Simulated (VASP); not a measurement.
# ErAs (F-43m) in VASP: further runs, part 2 of 2

VASP 6.6.1. The steps go on from the part before.

## 3. Single point, r2SCAN, collinear spin, ferromagnetic start

This run uses another cell than the first one, of 33.95 Å³/atom.

POSCAR

```
ErAs
1.0
    0.0000000000      3.2379063192      3.2379063192
    3.2379063192      0.0000000000      3.2379063192
    3.2379063192      3.2379063192      0.0000000000
Er As
1 1
Direct
    0.0000000000      0.0000000000      0.0000000000
    0.2500000000      0.2500000000      0.2500000000
```

INCAR.step1

```
SYSTEM = ErAs
  ALGO = Normal
  EDIFF = 1E-5
  ENCUT = 800
  GGA = PE
  GGA_COMPAT = .FALSE.
  ISMEAR = 0
  ISPIN = 2
  LASPH = .TRUE.
  LCHARG = .FALSE.
  LMAXMIX = 6
  LREAL = .FALSE.
  LWAVE = .TRUE.
  MAGMOM = 3 0
  NBANDS = 24
  NELM = 200
  PREC = Accurate
  SIGMA = 0.05
```

INCAR.step2

```
SYSTEM = ErAs
  ALGO = Normal
  EDIFF = 1E-6
  ENCUT = 800
  GGA_COMPAT = .FALSE.
  ISIF = 2
  ISMEAR = 0
  ISPIN = 2
  ISTART = 1
  LASPH = .TRUE.
  LCHARG = .FALSE.
  LMAXMIX = 6
  LMIXTAU = .TRUE.
  LORBIT = 11
  LREAL = .FALSE.
  LWAVE = .FALSE.
  MAGMOM = 3 0
  METAGGA = R2SCAN
  NBANDS = 24
  NELM = 200
  PREC = Accurate
  SIGMA = 0.05
```

KPOINTS

```
k-points
0
G
  10 10 10
  0 0 0
```

Potentials or basis: VASP PAW PBE potentials, release 64 (Er, As).

Launch:

```
$ cat potpaw_PBE.64/Er/POTCAR potpaw_PBE.64/As/POTCAR > POTCAR
$ cp INCAR.step1 INCAR
$ mpirun -np 1 vasp_std > vasp.out
$ cp INCAR.step2 INCAR
$ mpirun -np 1 vasp_std > vasp.out
```

OUTCAR:

```text
SYSTEM = ErAs
   EDIFF = 1E-6
   ENCUT = 800
   ISIF = 2
   ISMEAR = 0
   ISPIN = 2
   ISTART = 1
   LASPH = .TRUE.
   LORBIT = 11
   LREAL = .FALSE.
   METAGGA = R2SCAN
   NELM = 200
   PREC = Accurate

 ion  position               nearest neighbor table
   1  0.000  0.000  0.000-   2 2.80   2 2.80   2 2.80   2 2.80
   2  0.250  0.250  0.250-   1 2.80   1 2.80   1 2.80   1 2.80

  LATTYP: Found a face centered cubic cell.
 ALAT       =     6.4758126384

  Lattice vectors:

 A1 = (   0.0000000000,   3.2379063192,   3.2379063192)
 A2 = (   3.2379063192,   0.0000000000,   3.2379063192)
 A3 = (   3.2379063192,   3.2379063192,   0.0000000000)

Analysis of symmetry for initial positions (statically):
=====================================================================
 Subroutine PRICEL returns:
 Original cell was already a primitive cell.

 Routine SETGRP: Setting up the symmetry group for a
 face centered cubic supercell.

 Subroutine GETGRP returns: Found 24 space group operations
 (whereof 24 operations were pure point group operations)
 out of a pool of 48 trial point group operations.

The static configuration has the point symmetry T_d .

Analysis of symmetry for dynamics (positions and initial velocities):
=====================================================================
 Subroutine PRICEL returns:
 Original cell was already a primitive cell.

 Routine SETGRP: Setting up the symmetry group for a
 face centered cubic supercell.

 Subroutine GETGRP returns: Found 24 space group operations
 (whereof 24 operations were pure point group operations)
 out of a pool of 48 trial point group operations.

The dynamic configuration has the point symmetry T_d .

Analysis of structural, dynamic, and magnetic symmetry:
=====================================================================
 Subroutine PRICEL returns:
 Original cell was already a primitive cell.

 Routine SETGRP: Setting up the symmetry group for a
 face centered cubic supercell.

 Subroutine GETGRP returns: Found 24 space group operations
 (whereof 24 operations were pure point group operations)
 out of a pool of 48 trial point group operations.

The overall configuration has the point symmetry T_d .

 Subroutine INISYM returns: Found 24 space group operations
 (whereof 24 operations are pure point group operations),
 and found     1 'primitive' translations

----------------------------------------------------------------------------------------

                                     Primitive cell

  volume of cell :      67.8927

  direct lattice vectors                    reciprocal lattice vectors
     0.000000000  3.237906319  3.237906319    -0.154420774  0.154420774  0.154420774
     3.237906319  0.000000000  3.237906319     0.154420774 -0.154420774  0.154420774
     3.237906319  3.237906319  0.000000000     0.154420774  0.154420774 -0.154420774

  length of vectors
     4.579091030  4.579091030  4.579091030     0.267464626  0.267464626  0.267464626

  position of ions in fractional coordinates (direct lattice)
     0.000000000  0.000000000  0.000000000
     0.250000000  0.250000000  0.250000000

  ion indices of the primitive-cell ions
   primitive index   ion index
                 1           1
                 2           2
[... 60 lines left out ...]
   NGX,Y,Z   is equivalent  to a cutoff of  15.25, 15.25, 15.25 a.u.
   NGXF,Y,Z  is equivalent  to a cutoff of  30.50, 30.50, 30.50 a.u.
 SYSTEM =  ErAs
   PREC   = accura    normal or accurate (medium, high low for compatibility)
   ISTART =      1    job   : 0-new  1-cont  2-samecut
   ICHARG =      0    charge: 1-file 2-atom 10-const
   ISPIN  =      2    spin polarized calculation?
   LNONCOLLINEAR =      F non collinear calculations
   LSORBIT =      F    spin-orbit coupling
   LASPH  =      T    aspherical Exc in radial PAW
   ENCUT  =  800.0 eV  58.80 Ry    7.67 a.u.  10.56 10.56 10.56*2*pi/ulx,y,z
   NELM   =    200;   NELMIN=  2; NELMDL=  0     # of ELM steps
   EDIFF  = 0.1E-05   stopping-criterion for ELM
   LREAL  =      F    real-space projection
   EDIFFG = 0.1E-04   stopping-criterion for IOM
   NSW    =      0    number of steps for IOM
   IBRION =     -1    ionic relax: 0-MD 1-quasi-New 2-CG
   NFREE  =      0    steps in history (QN), initial steepest desc. (CG)
   ISIF   =      2    stress and relaxation
   ISYM   =      2    0-nonsym 1-usesym 2-fastsym
   POTIM  = 0.5000    time-step for ionic-motion
   TEBEG  =    0.0;   TEEND  =   0.0 temperature during run
   PSTRESS=    0.0 pullay stress
   NELECT =      27.0000    total number of electrons
   NUPDOWN=      -1.0000    fix difference up-down
   EMIN   =  10.00;   EMAX   =-10.00  energy-range for DOS
   EFERMI =   0.00;   METHOD = LEGACY
   ISMEAR =     0;   SIGMA  =   0.05  broadening in eV -4-tet -1-fermi 0-gaus
   EFERMI_NEDOS =   21; number of points for ismear=-14 and -15
   IALGO  =     38    algorithm
   IMIX   =      4    mixing-type and parameters
     AMIX     =   0.40;   BMIX     =  1.00
     AMIX_MAG =   1.60;   BMIX_MAG =  1.00
  volume/ion in A,a.u.               =      33.95       229.08
  Fermi-wavevector in a.u.,A,eV,Ry     =   1.203895  2.275031 19.719771  1.449362
  Thomas-Fermi vector in A             =   2.339635
   LORBIT       =     11    0 simple, 1 ext, 2 COOP (PROOUT), +10 PAW based schemes
   METAGGA = R2SCAN    functional components
   LHFCALC =     F    Hartree Fock is set to
   AEXX    =    0.0000 exact exchange contribution
   IVDW    =     0    specifies the selected vdW correction
   LEPSILON=     F    determine dielectric tensor
   LRPA    =     F    only Hartree local field effects (RPA)
 spin polarized calculation
 Gauss-broadening in eV      SIGMA  =   0.05
  energy-cutoff  :      800.00
  volume of cell :       67.89
 maximum number of plane-waves:      3517
   NGX = 21   NGY = 21   NGZ = 21

 number of electron      26.9999998 magnetization       3.0000001

 Free energy of the ion-electron system (eV)
  ---------------------------------------------------
  ext. energy  EPLUGINS =         0.00000000
  ---------------------------------------------------
  free energy    TOTEN  =       -53.46890262 eV

  energy without entropy =      -53.46890262  energy(sigma->0) =      -53.46890262

 E-fermi :   0.6317     XC(G=0):  -9.0654

 val. band max:        0.3331467612   @ k =   0.5000   0.5000   0.0000
 cond. band min:       1.1161061001   @ k =   0.5000   0.5000   0.0000
 fundamental gap:      0.7829593389
 Fermi energy:         0.6316908801

 spin component 1

 k-point     1 :       0.0000    0.0000    0.0000
  band No.  band energies     occupation
      1     -51.4994      1.00000
      2     -24.5633      1.00000
      3     -24.5633      1.00000
      4     -24.5632      1.00000
      5      -9.2145      1.00000
      6      -4.6709      1.00000
[... 637 lines left out ...]
     23      11.0425      0.00000
     24      11.4028      0.00000

 [... further k-points ...]

 spin component 2

 k-point     1 :       0.0000    0.0000    0.0000
  band No.  band energies     occupation
      1     -49.8409      1.00000
      2     -23.4203      1.00000
      3     -23.4203      1.00000
      4     -23.4202      1.00000
      5      -9.1458      1.00000
      6      -2.8985      1.00000
[... 637 lines left out ...]
     23      11.2980      0.00000
     24      11.5585      0.00000

 [... further k-points ...]
[... 5 lines left out ...]
  --------------------------------------------------------------------------------------
  -------------------------------------------------------------------------------------
  Total       -0.7708916     -0.7708916     -0.7708916      0.0000000      0.0000000     -0.0000000
  in kB      -18.1920250    -18.1920250    -18.1920250      0.0000000      0.0000000     -0.0000000
  external PRESSURE =     -18.1920250 kB  Pullay stress =       0.0000000 kB

 VOLUME and BASIS-vectors are now :
 -----------------------------------------------------------------------------
  energy-cutoff  :      800.00
  volume of cell :       67.89
      direct lattice vectors                 reciprocal lattice vectors
     0.000000000  3.237906319  3.237906319    -0.154420774  0.154420774  0.154420774
     3.237906319  0.000000000  3.237906319     0.154420774 -0.154420774  0.154420774
     3.237906319  3.237906319  0.000000000     0.154420774  0.154420774 -0.154420774

 POSITION                                       TOTAL-FORCE (eV/Angst)
 -----------------------------------------------------------------------------------
      0.00000      0.00000      0.00000        -0.000000      0.000000     -0.000000
      1.61895      1.61895      1.61895         0.000000     -0.000000      0.000000
 -----------------------------------------------------------------------------------
    total drift:                               -0.000000     -0.000000      0.000000

  FREE ENERGIE OF THE ION-ELECTRON SYSTEM (eV)
  ---------------------------------------------------
  free  energy   TOTEN  =       -53.4689026241 eV

  energy  without entropy=      -53.4689026241  energy(sigma->0) =      -53.46890262

 total charge

# of ion       s       p       d       f       tot
--------------------------------------------------
    1        2.094   5.755   0.450  11.024  19.323
    2        1.203   1.713   0.006   0.000   2.922
--------------------------------------------------
tot          3.297   7.468   0.456  11.024  22.245

 magnetization (x)

# of ion       s       p       d       f       tot
--------------------------------------------------
    1        0.003  -0.031   0.031   2.884   2.887
    2       -0.003   0.018   0.001   0.000   0.016
--------------------------------------------------
tot          0.001  -0.013   0.032   2.884   2.904
```

Wall time 72 min (1 thread of AMD EPYC 7R13, shared host); peak memory 0.52 GiB.

What came out:

| Property | Result |
| --- | --- |
| Free energy | -53.4689 eV |
| Pressure | -1.8 GPa |
| Band gap on the k mesh | 0.78 eV |
| Net moment | 3.00 μB per cell |
| Site moments | Er +2.89; As +0.02 μB |
| Valence electrons inside the program's atomic spheres | Er 19.32; As 2.92 |

Levels at points of the mesh, in eV from the valence-band top:
Spin up:
```csv
k point,band 11,band 12,band 13,band 14,band 15,band 16,band 17,band 18,band 19,band 20
"(0.00, 0.00, 0.00)",-3.76,-3.76,-0.67,-0.67,-0.67,2.98,3.96,3.96,7.59,7.59
"(0.50, 0.00, 0.00)",-3.75,-3.74,-1.85,-0.38,-0.38,3.83,4.31,4.31,5.49,5.66
"(0.50, 0.50, 0.00)",-3.74,-3.72,-2.07,0.00,0.00,1.99,3.68,4.94,4.94,5.02
```
Spin down:
```tsv
k point	band 10	band 11	band 12	band 13	band 14	band 15
(0.00, 0.00, 0.00)	-0.48	-0.48	-0.48	0.82	0.82	0.83
(0.50, 0.00, 0.00)	-1.72	-0.27	-0.27	0.83	0.83	0.84
(0.50, 0.50, 0.00)	-1.94	-0.03	-0.03	0.78	0.97	0.97
```

Caveat: the magnetic or orbital state may not be the lowest; semilocal functionals underestimate gaps, and a narrow one can read as zero; the PAW data sets were made with another functional, which shifts forces and pressure a little; spin-orbit coupling is left out, which moves the levels of the heavy elements; semilocal functionals describe open f shells poorly, which spoils levels, moments and volumes. A k mesh can miss the band edges.
